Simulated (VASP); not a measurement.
Here is the system:

```yaml
crystal:
  lattice:
    - [1.25200, -2.16853, 0.00000]
    - [1.25200, 2.16853, 0.00000]
    - [0.00000, 0.00000, 6.66000]
  atoms:
    - { symbol: B, position: [0.33333, 0.66667, 0.25000] }
    - { symbol: B, position: [0.66667, 0.33333, 0.75000] }
    - { symbol: N, position: [0.66667, 0.33333, 0.25000] }
    - { symbol: N, position: [0.33333, 0.66667, 0.75000] }
```

These are G0W0 on PBE orbitals, VASP's PBE PAW potentials (set 64) (plane waves; VASP) values and carry that method's errors. Settings: PREC = Normal, 500 eV cut-off, 4×4×4 Γ-centred mesh, Gaussian smearing of 0.010 eV, potentials B_GW N_GW_new.

The mesh is coarse and the basis finite, so the quasiparticle values are not converged.

Task: The job: BN (hex), 4 atoms, G0W0@PBE, GW step (192 bands, 18 of them corrected; 64 frequency points, spectral method; 180 eV cut-off for the response function), 500 eV for the orbitals, 4×4×4 Γ-centred mesh. Roughly how much core time does it take on a busy server core?

Result: About 4 core-minutes (one run on a shared machine, a rough figure). It had 12 irreducible k-points, 192 bands, up to 934 plane waves and 0 electronic steps.

The compound is BN in the hex structure. The cell was not relaxed at this level. The k-mesh is coarse (spacing up to 0.72 per Å, 2π included), so the numbers may not be converged in it.
